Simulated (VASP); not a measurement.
Computed with PBEsol GGA, VASP's PBE PAW potentials (set 64) (plane waves; VASP).

The input files of a VASP run:

KPOINTS:
```
k-points along high-symmetry lines
11
Line-mode
Reciprocal
  0.000000   0.000000   0.000000 ! GAMMA
  0.000000   0.000000   0.500000 ! X

  0.000000   0.000000   0.500000 ! X
 -0.500000   0.500000   0.500000 ! M

 -0.500000   0.500000   0.500000 ! M
  0.000000   0.000000   0.000000 ! GAMMA

  0.000000   0.000000   0.000000 ! GAMMA
  0.324423   0.324423  -0.324423 ! Z

 -0.324423   0.675577   0.324423 ! Z_0
 -0.500000   0.500000   0.500000 ! M

  0.000000   0.000000   0.500000 ! X
  0.250000   0.250000   0.250000 ! P

  0.250000   0.250000   0.250000 ! P
  0.000000   0.500000   0.000000 ! N

  0.000000   0.500000   0.000000 ! N
  0.000000   0.000000   0.000000 ! GAMMA
```

POSCAR:
```
Ag
1
   -2.5918191723     2.5918191723     1.3600599997
    2.5918191723    -2.5918191723     1.3600599997
    2.5918191723     2.5918191723    -1.3600599997
Ag
2
Direct
  0.7500000000   0.2500000000   0.5000000000
  0.0000000000   0.0000000000   1.0000000000
```

INCAR:
```
NELM  =  100
ISMEAR  =  0   # Gaussian
SYSTEM  =  Ag
LMAXMIX  =  4
EDIFF  =  1E-7
PREC  =  Accurate
ICHARG  =  11   # fixed density
LASPH  =  T   # aspherical one-centre terms
GGA  =  PS   # PBEsol
LORBIT  =  11   # lm-projected
SIGMA  =  0.05   # width (eV)
LCHARG  =  F
LWAVE  =  F
LREAL  =  F   # projection in real space or not
ENCUT  =  400
ALGO  =  Normal
```

POTCAR, in this order: Ag (PBE.64 set). Program: vasp_std. Read from the step before: CHGCAR.

Output

File OSZICAR:
```
       N       E                     dE             d eps       ncg     rms          rms(c)
DAV:   1     0.100627778899E+03    0.10063E+03   -0.10071E+04  2800   0.114E+03
DAV:   2    -0.583566404315E+01   -0.10646E+03   -0.10153E+03  2801   0.259E+02
DAV:   3    -0.687899987466E+01   -0.10433E+01   -0.10425E+01  3088   0.313E+01
DAV:   4    -0.688254584663E+01   -0.35460E-02   -0.35459E-02  3144   0.169E+00
DAV:   5    -0.688259132933E+01   -0.45483E-04   -0.45482E-04  3158   0.194E-01
DAV:   6    -0.688259212704E+01   -0.79771E-06   -0.79894E-06  3158   0.227E-02
DAV:   7    -0.688259214395E+01   -0.16912E-07   -0.15827E-07  2876   0.356E-03
   1 F= -.68825921E+01 E0= -.68824842E+01  d E =-.215923E-03
```

**OUTCAR**
```
 val. band max:        6.9966502755   @ k =  -0.4000   0.4000   0.4000

 cond. band min:       7.1183589232   @ k =  -0.4473   0.5527   0.4473



 k-point     1 :       0.0000    0.0000    0.0000
  band No.  band energies     occupation
      1       0.0083      2.00000
      2       1.1350      2.00000
      3       1.3523      2.00000
      4       1.6507      2.00000
      5       1.8524      2.00000
      6       3.8137      2.00000
      7       3.8137      2.00000
      8       3.8471      2.00000
      9       3.8471      2.00000
     10       4.4946      2.00000
     11       5.1109      2.00000
     12      11.5066      0.00000
     13      11.5066      0.00000
     14      16.3396      0.00000
     15      17.7798      0.00000

 k-point     2 :       0.0000    0.0000    0.0500
  band No.  band energies     occupation
      1       0.0400      2.00000
      2       1.1526      2.00000
      3       1.3641      2.00000
      4       1.6463      2.00000
      5       1.8486      2.00000
      6       3.8084      2.00000
      7       3.8184      2.00000
      8       3.8518      2.00000
      9       3.8524      2.00000
     10       4.4811      2.00000
     11       5.0727      2.00000
     12      11.2621      0.00000
     13      11.5820      0.00000
     14      16.5108      0.00000
     15      17.8965      0.00000

 k-point     3 :       0.0000    0.0000    0.1000
  band No.  band energies     occupation
      1       0.1341      2.00000
      2       1.2048      2.00000
      3       1.3993      2.00000
      4       1.6337      2.00000
      5       1.8384      2.00000
      6       3.7903      2.00000
      7       3.8318      2.00000
      8       3.8644      2.00000
      9       3.8680      2.00000
     10       4.4418      2.00000
     11       4.9663      2.00000
     12      10.6461      0.00000
     13      11.8016      0.00000
     14      16.8261      0.00000
     15      18.3279      0.00000

...
```

The density is held fixed in this step, so its total energy and stress have no physical meaning.

This is a metal: band 12 is filled at some k-points of the path and empty at others. The spacing between "val. band max" and "cond. band min" comes from the sparse k-points and is no band gap. Z and Z_0 were placed for the cell before relaxation, so they lie slightly off the zone boundary.

The structure was generated: Ag was put into the beta-Sn type (I4_1/amd), which need not be its known phase. It was relaxed first.
